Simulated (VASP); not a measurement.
# TiP in VASP: settings compared

TiP is run at these levels: LDA, PBE+U; tasks: single point.

All numbers are computed with VASP 6.6.1; they aren't measurements. Logs are shortened: lines on timing, memory, paths and dates and some standing lists are left out, and cuts for length are marked.

**1. The cell of the first run**

The structure is cubic, space group F-43m (No. 216). The conventional cell has a = 5.551 Å, b = 5.551 Å, c = 5.551 Å, α = 90.00°, β = 90.00°, γ = 90.00°. Ti (site symmetry -43m) has 4 P at 2.40 Å within 3.2 Å. P (site symmetry -43m) has 4 Ti at 2.40 Å within 3.2 Å.

**2. Single point, LDA**

The input, INCAR:

```
SYSTEM = TiP
ALGO = Normal ; EDIFF = 1E-6
ENCUT = 500 ; GGA_COMPAT = .False.
ISIF = 2 ; ISMEAR = 1
LASPH = .True. ; LCHARG = .False.
LREAL = .False. ; LWAVE = .False.
NBANDS = 16 ; NELM = 120
PREC = Accurate ; SIGMA = 0.1
```

The input, KPOINTS:

```
k-points
0
Gamma
  7 7 7
  0 0 0
```

The input, POSCAR:

```
TiP
1.0
    0.0000000000      2.7753000000      2.7753000000
    2.7753000000      0.0000000000      2.7753000000
    2.7753000000      2.7753000000      0.0000000000
Ti P
1 1
Direct
    0.5000000000      0.5000000000      0.5000000000
    0.2500000000      0.2500000000      0.2500000000
```

Potentials or basis: VASP PAW LDA potentials, release 64 (Ti_sv, P).

Started as:

```console
$ cat potpaw_LDA.64/Ti_sv/POTCAR potpaw_LDA.64/P/POTCAR > POTCAR
$ mpirun -np 1 vasp_std > vasp.out
```

OUTCAR:

```text
SYSTEM = TiP
   EDIFF = 1E-6
   ENCUT = 500
   ISIF = 2
   ISMEAR = 1
   LASPH = .True.
   LREAL = .False.
   NELM = 120
   PREC = Accurate

 ion  position               nearest neighbor table
   1  0.500  0.500  0.500-   2 2.40   2 2.40   2 2.40   2 2.40
   2  0.250  0.250  0.250-   1 2.40   1 2.40   1 2.40   1 2.40

  LATTYP: Found a face centered cubic cell.
 ALAT       =     5.5506000000

  Lattice vectors:

 A1 = (   0.0000000000,   2.7753000000,   2.7753000000)
 A2 = (   2.7753000000,   0.0000000000,   2.7753000000)
 A3 = (   2.7753000000,   2.7753000000,   0.0000000000)

Analysis of symmetry for initial positions (statically):
=====================================================================
 Subroutine PRICEL returns:
 Original cell was already a primitive cell.

 Routine SETGRP: Setting up the symmetry group for a
 face centered cubic supercell.

 Subroutine GETGRP returns: Found 24 space group operations
 (whereof 24 operations were pure point group operations)
 out of a pool of 48 trial point group operations.

The static configuration has the point symmetry T_d .

Analysis of symmetry for dynamics (positions and initial velocities):
=====================================================================
 Subroutine PRICEL returns:
 Original cell was already a primitive cell.

 Routine SETGRP: Setting up the symmetry group for a
 face centered cubic supercell.

 Subroutine GETGRP returns: Found 24 space group operations
 (whereof 24 operations were pure point group operations)
 out of a pool of 48 trial point group operations.

The dynamic configuration has the point symmetry T_d .

 Subroutine INISYM returns: Found 24 space group operations
 (whereof 24 operations are pure point group operations),
 and found     1 'primitive' translations

----------------------------------------------------------------------------------------

                                     Primitive cell

  volume of cell :      42.7523

  direct lattice vectors                    reciprocal lattice vectors
     0.000000000  2.775300000  2.775300000    -0.180160703  0.180160703  0.180160703
     2.775300000  0.000000000  2.775300000     0.180160703 -0.180160703  0.180160703
     2.775300000  2.775300000  0.000000000     0.180160703  0.180160703 -0.180160703

  length of vectors
     3.924866900  3.924866900  3.924866900     0.312047492  0.312047492  0.312047492

  position of ions in fractional coordinates (direct lattice)
     0.500000000  0.500000000  0.500000000
     0.250000000  0.250000000  0.250000000

  ion indices of the primitive-cell ions
   primitive index   ion index
                 1           1
                 2           2

----------------------------------------------------------------------------------------

 KPOINTS: k-points

Automatic generation of k-mesh.
 Grid dimensions read from file:
 generate k-points for:    7    7    7

 Generating k-lattice:

  Cartesian coordinates                     Fractional coordinates (reciprocal lattice)
    -0.025737243  0.025737243  0.025737243     0.142857143  0.000000000  0.000000000
     0.025737243 -0.025737243  0.025737243     0.000000000  0.142857143  0.000000000
     0.025737243  0.025737243 -0.025737243     0.000000000  0.000000000  0.142857143

  Length of vectors
     0.044578213  0.044578213  0.044578213

  Shift w.r.t. Gamma in fractional coordinates (k-lattice)
     0.000000000  0.000000000  0.000000000

 Subroutine IBZKPT returns following result:
 ===========================================

 Found     20 irreducible k-points:

 Following reciprocal coordinates:
            Coordinates               Weight
  0.000000  0.000000  0.000000      1.000000
  0.142857  0.000000  0.000000      8.000000
  0.285714  0.000000  0.000000      8.000000
  0.428571  0.000000  0.000000      8.000000
  0.142857  0.142857  0.000000      6.000000
  0.285714  0.142857  0.000000     24.000000
[... 12 lines left out ...]
 -0.428571  0.428571  0.142857     24.000000
 -0.285714  0.428571  0.142857     24.000000
   k-points           NKPTS =     20   k-points in BZ     NKDIM =     20   number of bands    NBANDS=     16
   number of dos      NEDOS =    301   number of ions     NIONS =      2
   total plane-waves  NPLWV =  27000
   dimension x,y,z NGX =    30 NGY =   30 NGZ =   30
   dimension x,y,z NGXF=    60 NGYF=   60 NGZF=   60
   ions per type =               1   1
   NGX,Y,Z   is equivalent  to a cutoff of  12.71, 12.71, 12.71 a.u.
   NGXF,Y,Z  is equivalent  to a cutoff of  25.41, 25.41, 25.41 a.u.
 SYSTEM =  TiP
   PREC   = accura    normal or accurate (medium, high low for compatibility)
   ISTART =      0    job   : 0-new  1-cont  2-samecut
   ICHARG =      2    charge: 1-file 2-atom 10-const
   ISPIN  =      1    spin polarized calculation?
   LNONCOLLINEAR =      F non collinear calculations
   LSORBIT =      F    spin-orbit coupling
   LASPH  =      T    aspherical Exc in radial PAW
   ENCUT  =  500.0 eV  36.75 Ry    6.06 a.u.   7.16  7.16  7.16*2*pi/ulx,y,z
   NELM   =    120;   NELMIN=  2; NELMDL= -5     # of ELM steps
   EDIFF  = 0.1E-05   stopping-criterion for ELM
   LREAL  =      F    real-space projection
   EDIFFG = 0.1E-04   stopping-criterion for IOM
   NSW    =      0    number of steps for IOM
   IBRION =     -1    ionic relax: 0-MD 1-quasi-New 2-CG
   NFREE  =      0    steps in history (QN), initial steepest desc. (CG)
   ISIF   =      2    stress and relaxation
   ISYM   =      2    0-nonsym 1-usesym 2-fastsym
   POTIM  = 0.5000    time-step for ionic-motion
   TEBEG  =    0.0;   TEEND  =   0.0 temperature during run
   PSTRESS=    0.0 pullay stress
   NELECT =      17.0000    total number of electrons
   NUPDOWN=      -1.0000    fix difference up-down
   EMIN   =  10.00;   EMAX   =-10.00  energy-range for DOS
   EFERMI =   0.00;   METHOD = LEGACY
   ISMEAR =     1;   SIGMA  =   0.10  broadening in eV -4-tet -1-fermi 0-gaus
   EFERMI_NEDOS =   21; number of points for ismear=-14 and -15
   IALGO  =     38    algorithm
   IMIX   =      4    mixing-type and parameters
     AMIX     =   0.40;   BMIX     =  1.00
     AMIX_MAG =   1.60;   BMIX_MAG =  1.00
  volume/ion in A,a.u.               =      21.38       144.25
  Fermi-wavevector in a.u.,A,eV,Ry     =   1.203847  2.274940 19.718202  1.449247
  Thomas-Fermi vector in A             =   2.339589
   LORBIT       =      0    0 simple, 1 ext, 2 COOP (PROOUT), +10 PAW based schemes
   GGA     = CA    functional components
   LHFCALC =     F    Hartree Fock is set to
   AEXX    =    0.0000 exact exchange contribution
   IVDW    =     0    specifies the selected vdW correction
   LEPSILON=     F    determine dielectric tensor
   LRPA    =     F    only Hartree local field effects (RPA)
 non-spin polarized calculation
 Methfessel and Paxton  Order N= 1 SIGMA  =   0.10
  energy-cutoff  :      500.00
  volume of cell :       42.75
 maximum number of plane-waves:      1096
 NGX is ok and might be reduce to    30
   NGX = 15   NGY = 15   NGZ = 15

 number of electron      17.0000002 magnetization

 Free energy of the ion-electron system (eV)
  ---------------------------------------------------
  ext. energy  EPLUGINS =         0.00000000
  ---------------------------------------------------
  free energy    TOTEN  =       -15.45043610 eV

  energy without entropy =      -15.44502253  energy(sigma->0) =      -15.44863157

 E-fermi :   5.2649     XC(G=0): -10.0165

 val. band max:        5.2030735108   @ k =   0.4286   0.2857   0.1429
 cond. band min:       5.2748737387   @ k =  -0.4286   0.2857   0.1429
 fundamental gap:      0.0718002279
 Fermi energy:         5.2649132168

 k-point     1 :       0.0000    0.0000    0.0000
  band No.  band energies     occupation
      1     -51.4435      2.00000
      2     -28.0769      2.00000
      3     -28.0769      2.00000
      4     -28.0769      2.00000
      5      -5.6938      2.00000
      6       2.6425      2.00000
[... 8 lines left out ...]
     15      12.7460      0.00000
     16      12.7460      0.00000

 k-point     2 :       0.1429    0.0000    0.0000
  band No.  band energies     occupation
      1     -51.4430      2.00000
      2     -28.0846      2.00000
      3     -28.0781      2.00000
      4     -28.0781      2.00000
      5      -5.5112      2.00000
      6       2.3061      2.00000
[... 8 lines left out ...]
     15      12.6675      0.00000
     16      13.0883      0.00000

 k-point     3 :       0.2857    0.0000    0.0000
  band No.  band energies     occupation
      1     -51.4419      2.00000
      2     -28.1019      2.00000
      3     -28.0807      2.00000
      4     -28.0807      2.00000
      5      -5.0588      2.00000
      6       1.6616      2.00000
[... 8 lines left out ...]
     15      12.9373      0.00000
     16      13.5270      0.00000

 k-point     4 :       0.4286    0.0000    0.0000
  band No.  band energies     occupation
      1     -51.4409      2.00000
      2     -28.1157      2.00000
      3     -28.0827      2.00000
      4     -28.0827      2.00000
      5      -4.6395      2.00000
      6       1.1952      2.00000
[... 8 lines left out ...]
     15      13.5685      0.00000
     16      13.5685      0.00000

 k-point     5 :       0.1429    0.1429    0.0000
  band No.  band energies     occupation
      1     -51.4428      2.00000
      2     -28.0847      2.00000
      3     -28.0797      2.00000
      4     -28.0797      2.00000
      5      -5.4502      2.00000
      6       2.2230      2.00000
[... 8 lines left out ...]
     15      12.1772      0.00000
     16      13.5438      0.00000

 k-point     6 :       0.2857    0.1429    0.0000
  band No.  band energies     occupation
      1     -51.4419      2.00000
      2     -28.0974      2.00000
      3     -28.0826      2.00000
      4     -28.0823      2.00000
      5      -5.0858      2.00000
      6       1.7667      2.00000
[... 8 lines left out ...]
     15      12.4850      0.00000
     16      13.4449      0.00000

 k-point     7 :       0.4286    0.1429    0.0000
  band No.  band energies     occupation
      1     -51.4409      2.00000
      2     -28.1112      2.00000
      3     -28.0859      2.00000
      4     -28.0846      2.00000
      5      -4.6446      2.00000
      6       1.3867      2.00000
[... 8 lines left out ...]
     15      13.0020      0.00000
     16      14.0829      0.00000

 k-point     8 :      -0.4286    0.1429    0.0000
  band No.  band energies     occupation
      1     -51.4406      2.00000
      2     -28.1152      2.00000
      3     -28.0883      2.00000
      4     -28.0841      2.00000
      5      -4.4937      2.00000
      6       1.3119      2.00000
[... 8 lines left out ...]
     15      13.1384      0.00000
     16      13.8675      0.00000

 k-point     9 :      -0.2857    0.1429    0.0000
  band No.  band energies     occupation
      1     -51.4412      2.00000
      2     -28.1068      2.00000
      3     -28.0873      2.00000
      4     -28.0816      2.00000
      5      -4.7848      2.00000
      6       1.5484      2.00000
[... 8 lines left out ...]
     15      12.8207      0.00000
     16      13.7367      0.00000
[... 96 lines left out ...]
 k-point    15 :       0.4286    0.4286    0.0000
  band No.  band energies     occupation
      1     -51.4401      2.00000
      2     -28.1154      2.00000
      3     -28.0911      2.00000
      4     -28.0911      2.00000
      5      -4.2860      2.00000
      6       1.0445      2.00000
[... 8 lines left out ...]
     15      12.1594      0.00000
     16      16.9043      0.00000

 k-point    16 :      -0.4286    0.4286    0.0000
  band No.  band energies     occupation
      1     -51.4399      2.00000
      2     -28.1152      2.00000
      3     -28.0948      2.00000
      4     -28.0908      2.00000
      5      -4.2008      2.00000
      6       1.1537      2.00000
[... 8 lines left out ...]
     15      12.4991      0.00000
     16      15.9649      0.00000

 k-point    17 :       0.4286    0.2857    0.1429
  band No.  band energies     occupation
      1     -51.4410      2.00000
      2     -28.1052      2.00000
      3     -28.0897      2.00000
      4     -28.0841      2.00000
      5      -4.7216      2.00000
      6       1.5441      2.00000
[... 8 lines left out ...]
     15      12.5980      0.00000
     16      13.2651      0.00000

 k-point    18 :      -0.4286    0.2857    0.1429
  band No.  band energies     occupation
      1     -51.4403      2.00000
      2     -28.1111      2.00000
      3     -28.0946      2.00000
      4     -28.0867      2.00000
      5      -4.4002      2.00000
      6       1.5589      2.00000
[... 8 lines left out ...]
     15      12.9068      0.00000
     16      14.0498      0.00000

 k-point    19 :      -0.4286    0.4286    0.1429
  band No.  band energies     occupation
      1     -51.4400      2.00000
      2     -28.1124      2.00000
      3     -28.0951      2.00000
      4     -28.0907      2.00000
      5      -4.2670      2.00000
      6       1.3382      2.00000
[... 8 lines left out ...]
     15      12.7611      0.00000
     16      14.6511      0.00000

 k-point    20 :      -0.2857    0.4286    0.1429
  band No.  band energies     occupation
      1     -51.4400      2.00000
      2     -28.1095      2.00000
      3     -28.1001      2.00000
      4     -28.0902      2.00000
      5      -4.2284      2.00000
      6       1.7162      2.00000
[... 8 lines left out ...]
     15      13.5076      0.00000
     16      14.4574      0.00000

------------------------ aborting loop because EDIFF is reached ----------------------------------------

  FORCE on cell =-STRESS in cart. coord.  units (eV):
  Direction    XX          YY          ZZ          XY          YZ          ZX
  --------------------------------------------------------------------------------------
  -------------------------------------------------------------------------------------
  Total       -1.3395859     -1.3395859     -1.3395859      0.0000000      0.0000000      0.0000000
  in kB      -50.2020395    -50.2020395    -50.2020395      0.0000000      0.0000000      0.0000000
  external PRESSURE =     -50.2020395 kB  Pullay stress =       0.0000000 kB

 VOLUME and BASIS-vectors are now :
 -----------------------------------------------------------------------------
  energy-cutoff  :      500.00
  volume of cell :       42.75
      direct lattice vectors                 reciprocal lattice vectors
     0.000000000  2.775300000  2.775300000    -0.180160703  0.180160703  0.180160703
     2.775300000  0.000000000  2.775300000     0.180160703 -0.180160703  0.180160703
     2.775300000  2.775300000  0.000000000     0.180160703  0.180160703 -0.180160703

 POSITION                                       TOTAL-FORCE (eV/Angst)
 -----------------------------------------------------------------------------------
      2.77530      2.77530      2.77530         0.000000      0.000000      0.000000
      1.38765      1.38765      1.38765        -0.000000     -0.000000     -0.000000
 -----------------------------------------------------------------------------------
    total drift:                               -0.000000     -0.000000     -0.000000

  FREE ENERGIE OF THE ION-ELECTRON SYSTEM (eV)
  ---------------------------------------------------
  free  energy   TOTEN  =       -15.4504360979 eV

  energy  without entropy=      -15.4450225282  energy(sigma->0) =      -15.44863157
```

Wall time 17 s (1 thread of Intel Xeon Platinum 8259CL at 2.50GHz (Skylake/Cascade Lake), shared host); peak memory 0.14 GiB.

Results:

| Item | Value |
| --- | --- |
| Free energy | -15.4504 eV |
| Pressure | -5.0 GPa |
| Band gap on the k mesh | zero (an odd number of electrons rules out a gap without spin polarisation) |

Caveat: the cell stands under tension.

**3. Single point, LDA**

The input, INCAR:

```
ALGO = Normal
EDIFF = 1E-6
ENCUT = 500
GGA = CA
GGA_COMPAT = False
ISIF = 2
ISMEAR = 1
LASPH = True
LCHARG = False
LREAL = False
LWAVE = False
NBANDS = 16
NELM = 120
PREC = Accurate
SIGMA = 0.1
```

The input, KPOINTS:

```
k-points
0
Gamma
  7 7 7
```

POSCAR is that of step 2.

Potentials or basis: VASP PAW LDA potentials, release 64 (Ti_sv, P).

Started as:

```console
$ cat potpaw_LDA.64/Ti_sv/POTCAR potpaw_LDA.64/P/POTCAR > POTCAR
$ mpirun -np 1 vasp_std > vasp.out
```

It took 17 s on 1 thread of Intel Xeon Platinum 8259CL at 2.50GHz (Skylake/Cascade Lake), shared host; peak memory 0.15 GiB.

The run converged. Its results:

```yaml
Free_energy: -15.4504 eV
Pressure: -5.0 GPa
Band_gap_on_the_k_mesh: zero (an odd number of electrons rules out a gap without spin polarisation)
```

Levels at points of the mesh, in eV from the Fermi level:
| k point | band 4 | band 5 | band 6 | band 7 | band 8 | band 9 | band 10 | band 11 | band 12 | band 13 |
| --- | --- | --- | --- | --- | --- | --- | --- | --- | --- | --- |
| (0.00, 0.00, 0.00) | -33.34 | -10.96 | -2.62 | -2.62 | -2.62 | 0.44 | 0.44 | 3.58 | 4.85 | 4.85 |

Caveat: the cell stands under tension.

**4. Single point, PBE+U**

The input, INCAR:

```
SYSTEM = TiP
PREC     = Accurate       ! precision mode
ENCUT    = 500            ! plane-wave cutoff, eV
EDIFF    = 1E-6           ! SCF threshold, eV
ISMEAR   = 1              ! smearing method
SIGMA    = 0.1            ! smearing width, eV
LREAL    = .FALSE.        ! projectors in reciprocal space
LASPH    = .TRUE.         ! aspherical terms in the spheres
NELM     = 200            ! most SCF steps
ALGO     = Normal         ! electronic algorithm
ISIF     = 2              ! what is computed and relaxed
LWAVE    = .FALSE.        ! write WAVECAR
LCHARG   = .TRUE.         ! write CHGCAR
LMAXMIX  = 4              ! l up to which the mixer works
LDAU     = .TRUE.         ! DFT+U
LDAUTYPE = 2            
LDAUL    = 2 -1           ! shell
LDAUU    = 6 0            ! U, eV
LDAUJ    = 0 0          
LDAUPRINT= 1            
GGA      = PE             ! functional
LELF     = .TRUE.         ! ELF
LVHAR    = .TRUE.       
NBANDS   = 16             ! bands
GGA_COMPAT= .FALSE.
```

The input, KPOINTS:

```
regular mesh
0
G
  7 7 7
  0 0 0
```

POSCAR is that of step 3.

Potentials or basis: VASP PAW PBE potentials, release 64 (Ti_sv, P).

Started as:

```console
$ cat potpaw_PBE.64/Ti_sv/POTCAR potpaw_PBE.64/P/POTCAR > POTCAR
$ mpirun -np 1 vasp_std > vasp.out
```

Run time: 18 s. Hardware: 1 thread of Intel Xeon Platinum 8259CL at 2.50GHz (Skylake/Cascade Lake), shared host; peak memory 0.17 GiB.

Results (log left out):

```yaml
Free_energy: -10.0223 eV
Pressure: 5.5 GPa
Band_gap_on_the_k_mesh: zero (an odd number of electrons rules out a gap without spin polarisation)
```

Levels at points of the mesh, in eV from the Fermi level:
```tsv
k point	band 6	band 7	band 8	band 9	band 10	band 11
(0.00, 0.00, 0.00)	-2.87	-2.87	-2.87	1.30	1.30	3.15
```

Eigenvalues of the final occupation matrices:
```tsv
site	spin	trace	eigenvalues
site 1 d	1	0.85	0.05 0.05 0.25 0.25 0.25
site 1 d	2	0.85	0.05 0.05 0.25 0.25 0.25
```

Caveat: the cell stands under pressure; U without spin polarisation on a metal has little footing; the U is typed as a test and isn't derived for this compound.

[end of part 1 of 2]
